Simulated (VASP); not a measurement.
# A VASP study of YSi2Ni2 (PBEsol): structure first, properties next, part 5 of 8

Wanted: the relaxed cell of YSi2Ni2 and its properties. The start is a cell from a database of measured crystal structures.

VASP 6.6.1, plane waves and PAW; the level of theory is named at each step.

Still holding for the runs below: This run allows spin, but its moments start at zero, where symmetry between the spins tends to hold them, although Ni can carry a moment. Its electron count is odd, so without a moment it is a metal by construction. The k-mesh is coarse for a metal.

So far. Step 8 (Relaxing cell and atoms (PBEsol)): It ends with a largest force of 0.009 eV/Å and a pressure of -0.01 GPa. Step 9 (Second relaxation): It ends with a largest force of 0.004 eV/Å and a pressure of 0.00 GPa. The volume moved by only 0.09 %, so the volume is settled. The relaxed cell has a = 3.935, c = 9.397 Å (conventional setting).

## Step 10: Density, ELF and potential (PBEsol)

Level of this step: PBEsol, zero-moment start; plane waves and PAW (Y_sv, Si, Ni) (VASP).

A single point on the relaxed cell gives a clean self-consistent state, with density, ELF and potential written out.

INCAR reads:

```
SYSTEM = YSi2Ni2
PREC = Accurate
ENCUT = 400
EDIFF = 1E-06
NELM = 100
ISMEAR = 1
SIGMA = 0.2
LREAL = .FALSE.
ALGO = Normal
GGA = PS
NBANDS = 28
ISPIN = 2
MAGMOM = 0 0 0 0 0
LASPH = .TRUE.
LMAXMIX = 4
LORBIT = 11
LWAVE = .FALSE.
LCHARG = .TRUE.
ISIF = 2
LELF = .TRUE.
LVHAR = .TRUE.
```

POSCAR reads:

```
YSi2Ni2
1.0
   -3.9350281853      0.0000000000      0.0000000000
    0.0000000000      3.9350281853      0.0000000000
    1.9675140927     -1.9675140927     -4.6983709717
Y Si Ni
1 2 2
Direct
    0.0000000000      0.0000000000      0.0000000000
    0.6279947127      0.6279947127      0.2559894255
    0.3720052873      0.3720052873      0.7440105745
    0.7500000000      0.2500000000      0.5000000000
    0.2500000000      0.7500000000      0.5000000000
```

KPOINTS reads:

```
Automatic mesh
0
Gamma
6 6 6
0 0 0
```

The projector-augmented-wave data sets are Y_sv, Si and Ni (PBE family, release 64).

Started as:

```console
$ mpirun -np 8 vasp_std
```

Log:

```text
[banner, memory and clock lines left out]
running    8 mpi-ranks, on    1 nodes
 distrk:  each k-point on    8 cores,    1 groups
 distr:  one band on    1 cores,    8 groups

 POSCAR found type information on POSCAR Y SiNi
 POSCAR found :  3 types and       5 ions
 [... a notice as in an earlier step ...]

 [... a notice as in an earlier step ...]

 LDA part: xc-table for (Slater+PW92), standard interpolation
|                                                                             |
|           W    W    AA    RRRRR   N    N  II  N    N   GGGG   !!!           |
|           W    W   A  A   R    R  NN   N  II  NN   N  G    G  !!!           |
|           W    W  A    A  R    R  N N  N  II  N N  N  G       !!!           |
|           W WW W  AAAAAA  RRRRR   N  N N  II  N  N N  G  GGG   !            |
|           WW  WW  A    A  R   R   N   NN  II  N   NN  G    G                |
|           W    W  A    A  R    R  N    N  II  N    N   GGGG   !!!           |
|                                                                             |
|     The number of bands has been changed from the values supplied in        |
|     The orbitals not found in the WAVECAR file will be initialized with     |
|     random numbers, which is usually adequate. For correlated               |
|     calculations, however, you should redo the groundstate calculation.     |
|     I found NBANDS = 28. Now, NBANDS = 32.                                  |
|                                                                             |

 POSCAR, INCAR and KPOINTS ok, starting setup
 FFT: planning ... GRIDC
 FFT: planning ... GRID_SOFT
 FFT: planning ... GRID
 WAVECAR not read
 entering main loop
       N       E                     dE             d eps       ncg     rms          rms(c)
DAV:   1     0.204251913505E+03    0.20425E+03   -0.14501E+04  3840   0.110E+03
DAV:   2    -0.253506967380E+02   -0.22960E+03   -0.21678E+03  4056   0.278E+02
DAV:   3    -0.393156661041E+02   -0.13965E+02   -0.13553E+02  4760   0.734E+01
DAV:   4    -0.398636352962E+02   -0.54797E+00   -0.54553E+00  5432   0.129E+01
DAV:   5    -0.398737492315E+02   -0.10114E-01   -0.10111E-01  4912   0.160E+00    0.416E+01
DAV:   6    -0.492325472121E+02   -0.93588E+01   -0.78954E+01  4648   0.132E+02    0.357E+01
DAV:   7    -0.352066095259E+02    0.14026E+02   -0.32862E+01  4888   0.879E+01    0.163E+01
DAV:   8    -0.359527831267E+02   -0.74617E+00   -0.52539E+00  6032   0.225E+01    0.156E+01
DAV:   9    -0.352723520770E+02    0.68043E+00   -0.29619E+00  4800   0.239E+01    0.420E+00
DAV:  10    -0.352474150839E+02    0.24937E-01   -0.13553E-01  5376   0.368E+00    0.203E+00
DAV:  11    -0.352359388800E+02    0.11476E-01   -0.99739E-03  6144   0.126E+00    0.905E-01
DAV:  12    -0.352310387205E+02    0.49002E-02   -0.84481E-03  5680   0.114E+00    0.126E-01
DAV:  13    -0.352312086403E+02   -0.16992E-03   -0.15717E-03  4304   0.198E-01    0.198E-01
DAV:  14    -0.352311857285E+02    0.22912E-04   -0.24602E-05  5712   0.469E-02    0.150E-01
DAV:  15    -0.352311174767E+02    0.68252E-04   -0.10765E-04  5416   0.127E-01    0.346E-02
DAV:  16    -0.352311186741E+02   -0.11974E-05   -0.10069E-05  4336   0.177E-02    0.165E-02
DAV:  17    -0.352311172870E+02    0.13871E-05   -0.77619E-07  2600   0.129E-02    0.105E-02
DAV:  18    -0.352311165970E+02    0.68997E-06   -0.54791E-07  2576   0.766E-03
   1 F= -.35231117E+02 E0= -.35233086E+02  d E =0.590787E-02  mag=    -0.0000
```

The job ended after 32 s (8 MPI ranks of Intel Xeon Platinum 8259CL at 2.50GHz (Skylake/Cascade Lake), shared host; peak memory 1.1 GiB).

OUTCAR, selected parts (step 10):

```text
   k-points           NKPTS =     30   k-points in BZ     NKDIM =     30   number of bands    NBANDS=     32

   NELECT =      39.0000    total number of electrons

 E-fermi :   7.9854

 spin component 1
 k-point     1 :       0.0000    0.0000    0.0000
  band No.  band energies     occupation
    ...
     16       6.4922      1.00000
     17       6.6546      1.00000
     18       6.6546      1.00000
     19       7.1317      1.00000
     20       7.4391      1.00039
     21       9.8806     -0.00000
     22       9.8806     -0.00000
     23      11.0591     -0.00000
     24      11.5644     -0.00000
     25      12.5901      0.00000
    ...

 k-point     2 :       0.1667    0.0000    0.0000
  band No.  band energies     occupation
    ...
     16       6.3774      1.00000
     17       6.3886      1.00000
     18       6.5947      1.00000
     19       7.4057      1.00016
     20       7.6198      1.01339
     21       9.0777     -0.00000
     22       9.8418     -0.00000
     23      11.7966     -0.00000
     24      12.3437      0.00000
     25      12.7162      0.00000
    ...

  Total        0.0124359      0.0124359      0.0591948      0.0000000      0.0000000     -0.0000000
  in kB        0.2738699      0.2738699      1.3036197      0.0000000      0.0000000     -0.0000000
  external PRESSURE =       0.6171198 kB  Pullay stress =       0.0000000 kB

 POSITION                                       TOTAL-FORCE (eV/Angst)
 -----------------------------------------------------------------------------------
      0.00000      0.00000      0.00000        -0.000000     -0.000000      0.000000
     -1.96751      1.96751     -1.20273        -0.000000      0.000000      0.003464
     -0.00000      0.00000     -3.49564         0.000000     -0.000000     -0.003464
     -1.96751     -0.00000     -2.34919        -0.000000      0.000000      0.000000
      0.00000      1.96751     -2.34919         0.000000      0.000000      0.000000
 -----------------------------------------------------------------------------------
    total drift:                               -0.000000      0.000000     -0.000000

  FREE ENERGIE OF THE ION-ELECTRON SYSTEM (eV)
  ---------------------------------------------------
  free  energy   TOTEN  =       -35.2311165970 eV

  energy  without entropy=      -35.2370244695  energy(sigma->0) =      -35.23308589

 magnetization (x)
# of ion       s       p       d       f       tot
--------------------------------------------------
    1       -0.000  -0.000  -0.000   0.000  -0.000
    2        0.000  -0.000   0.000   0.000  -0.000
    3        0.000  -0.000   0.000   0.000  -0.000
    4        0.000   0.000  -0.000   0.000  -0.000
    5        0.000   0.000  -0.000   0.000  -0.000
--------------------------------------------------
tot         -0.000  -0.000  -0.000   0.000  -0.000

[... 3 parts as in an earlier step ...]

[... 14 further parts left out ...]
```

With spin, VASP writes an ELF for each channel.

Numbers from this step:

| Item | Value |
| --- | --- |
| SCF cycles | 18 |
| bands | 32 |
| Fermi energy | 7.985 eV |
| pressure | 0.06171 GPa |

Valence electrons inside each PAW sphere by angular momentum. Sphere charges, by row:

```tsv
atom	s (e)	p (e)	d (e)	f (e)	tot (e)
Y1	2.174	6.405	1.068	0.045	9.692
Si2	0.752	0.938	0	0	1.69
Si3	0.752	0.938	0	0	1.69
Ni4	0.509	0.593	8.445	0	9.547
Ni5	0.509	0.593	8.445	0	9.547
```

Electrostatic potential energy in the ac plane of the conventional cell at fractional y = 0.000, with atoms of Y and Si and Ni within 0.2 Å of it. With pseudopotentials it is smooth inside the atoms' cores, unlike the true potential.

Ten even steps from '_' (-91 eV) to '@' (2 eV), each cell a mean:
```
######%%@@@@@@@@@@@@%%%%####
##%%%%%%@@@@@@@@@@@@@@%%%%##
%%%%@@@@@@@@@@@@@@@@@@@@@@%%
@@@@@@@@@@@@%%%%@@@@@@@@@@@@
@@@@@@@@%%##====++%%@@@@@@@@
@@@@@@@@%%==____..**%%@@@@@@
%%%%@@@@%%++....--**%%@@%%%%
::==##%%@@%%##**##%%@@%%**--
____++%%@@@@@@@@@@@@@@##--__
__::**%%@@@@@@@@@@@@@@%%==..
**##%%@@@@@@@@@@@@@@@@@@%%**
@@@@@@@@@@@@@@@@@@@@@@@@@@@@
%%%%@@@@@@@@@@@@@@@@@@@@@@%%
--++##@@@@@@@@@@@@@@@@%%**==
__..++%%@@@@@@@@@@@@@@##--__
__..++%%@@@@%%%%@@@@@@##==__
++**%%@@%%##====++%%@@%%##++
@@@@@@@@%%==____..**%%@@@@@@
@@@@@@@@%%++....--**@@@@@@@@
@@@@@@@@@@%%##**##%%@@@@@@@@
@@@@@@@@@@@@@@@@@@@@@@@@@@@@
%%%%%%@@@@@@@@@@@@@@@@@@%%%%
####%%%%@@@@@@@@@@@@@@%%####
######%%@@@@@@@@@@@@%%%%####
```
Columns run along a (3.9 Å; values clipped at the 3rd and 97th percentile), rows up along c (9.4 Å), edges of the conventional cell, whose origin can differ from the input's. Atoms in or near the plane, at fractional coordinates: Y at (0.00, 0.00), Si at (0.00, 0.37), Si at (0.00, 0.63), Ni at (0.50, 0.75), Ni at (0.50, 0.25).

ELF of down spins in the ac plane of the conventional cell at fractional y = 0.000, with atoms of Y and Si and Ni within 0.2 Å of it. It is the smooth field of the valence electrons, not physical close to the nuclei.

Values, 24 rows by 14 columns, each cell a mean:
```
0.67 0.69 0.67 0.45 0.15 0.10 0.17 0.20 0.14 0.09 0.26 0.58 0.69 0.68
0.66 0.63 0.50 0.25 0.13 0.20 0.30 0.33 0.27 0.16 0.15 0.35 0.56 0.65
0.28 0.23 0.15 0.14 0.23 0.30 0.32 0.32 0.32 0.28 0.18 0.13 0.18 0.26
0.08 0.10 0.15 0.23 0.25 0.24 0.22 0.21 0.23 0.25 0.25 0.20 0.13 0.08
0.22 0.24 0.26 0.23 0.20 0.14 0.07 0.06 0.10 0.17 0.22 0.25 0.25 0.23
0.42 0.42 0.37 0.26 0.17 0.06 0.01 0.01 0.02 0.10 0.22 0.31 0.40 0.42
0.51 0.56 0.56 0.41 0.26 0.10 0.02 0.01 0.04 0.16 0.32 0.49 0.58 0.54
0.29 0.46 0.64 0.61 0.40 0.25 0.15 0.13 0.19 0.30 0.49 0.66 0.59 0.37
0.09 0.27 0.57 0.70 0.57 0.38 0.28 0.26 0.31 0.45 0.65 0.68 0.45 0.16
0.21 0.34 0.55 0.68 0.63 0.50 0.39 0.36 0.43 0.55 0.67 0.65 0.47 0.27
0.66 0.66 0.67 0.63 0.53 0.40 0.31 0.29 0.34 0.45 0.58 0.65 0.67 0.66
0.81 0.77 0.70 0.57 0.42 0.29 0.20 0.18 0.23 0.34 0.49 0.63 0.73 0.79
0.78 0.75 0.69 0.59 0.45 0.32 0.24 0.21 0.27 0.37 0.52 0.64 0.72 0.77
0.48 0.53 0.62 0.65 0.58 0.46 0.36 0.34 0.40 0.51 0.62 0.65 0.59 0.50
0.11 0.26 0.54 0.70 0.63 0.47 0.36 0.33 0.39 0.54 0.68 0.65 0.43 0.17
0.15 0.34 0.61 0.68 0.50 0.32 0.23 0.22 0.26 0.38 0.60 0.69 0.51 0.23
0.41 0.53 0.63 0.53 0.34 0.18 0.08 0.06 0.11 0.24 0.41 0.60 0.61 0.47
0.51 0.52 0.48 0.34 0.21 0.07 0.01 0.01 0.02 0.12 0.27 0.40 0.51 0.52
0.33 0.33 0.31 0.24 0.18 0.08 0.02 0.01 0.03 0.12 0.21 0.27 0.33 0.33
0.15 0.17 0.22 0.24 0.22 0.19 0.14 0.13 0.16 0.21 0.23 0.24 0.20 0.16
0.08 0.08 0.11 0.19 0.26 0.27 0.26 0.25 0.27 0.28 0.24 0.15 0.09 0.08
0.49 0.43 0.28 0.15 0.17 0.28 0.34 0.36 0.32 0.24 0.14 0.19 0.35 0.47
0.69 0.69 0.61 0.35 0.13 0.15 0.24 0.27 0.20 0.12 0.19 0.48 0.66 0.69
0.64 0.68 0.68 0.50 0.17 0.09 0.14 0.17 0.12 0.09 0.29 0.61 0.70 0.66
```
Columns run along a (3.9 Å), rows up along c (9.4 Å), edges of the conventional cell, whose origin can differ from the input's. Atoms in or near the plane, at fractional coordinates: Y at (0.00, 0.00), Si at (0.00, 0.37), Si at (0.00, 0.63), Ni at (0.50, 0.75), Ni at (0.50, 0.25).

ELF of up spins in the ac plane of the conventional cell at fractional y = 0.000, with atoms of Y and Si and Ni within 0.2 Å of it. It is the smooth field of the valence electrons, not physical close to the nuclei.

Ten even steps from '_' (0.01) to '@' (0.81), each cell a mean:
```
%%%%%%++....::::....--##%%%%
%%##**--..::--==--....==**%%
--::....::----------::..::--
__....::--::::::::::--::..__
::::--::::..____..::::----::
++++==--::________..::--==++
******++--..______..--**##**
--++####==--....::--**%%##==
..--##%%##==------++%%%%++..
::==**%%##**====++**%%%%++--
%%%%%%##**==----==++##%%%%%%
@@@@%%##++--::::::==**##@@@@
@@@@%%##++--::::--==**##%%@@
++**##%%##++======**##%%##**
..--**%%##++======**%%%%++..
..==##%%**--::::--==##%%**::
++**##**==::____..::++####++
****++==::________..--==****
====--::::________..::--====
..::::::::::......::::::::..
____..::------------::....__
**++--..::--====--::..::==++
%%%%##==....::--::..::++%%%%
##%%%%**::....::....--##%%%%
```
Columns run along a (3.9 Å), rows up along c (9.4 Å), edges of the conventional cell, whose origin can differ from the input's. Atoms in or near the plane, at fractional coordinates: Y at (0.00, 0.00), Si at (0.00, 0.37), Si at (0.00, 0.63), Ni at (0.50, 0.75), Ni at (0.50, 0.25).

In this run the pressure is 0.06 GPa, small enough to go on.

(Part 5 of 8 ends here.)

[Lines on the potential files, build, host, timing and source positions are cut from VASP's logs without a mark.]

[Logs are printed without paths, hosts, clocks, repeated set-up lines and the standing remarks that a program may print on its own settings, such as how far it seeks lower states.]

[Hosts, paths, dates, database ids (printed as entryN), source tags and the programs' standing remarks are cut or masked in the printed files.]

[A measured line is paired with the nearest computed mode of its activity, which favours agreement.]

[In band tables of VASP the shares of atoms and orbitals are scaled to a sum of 1 inside the atoms' spheres.]
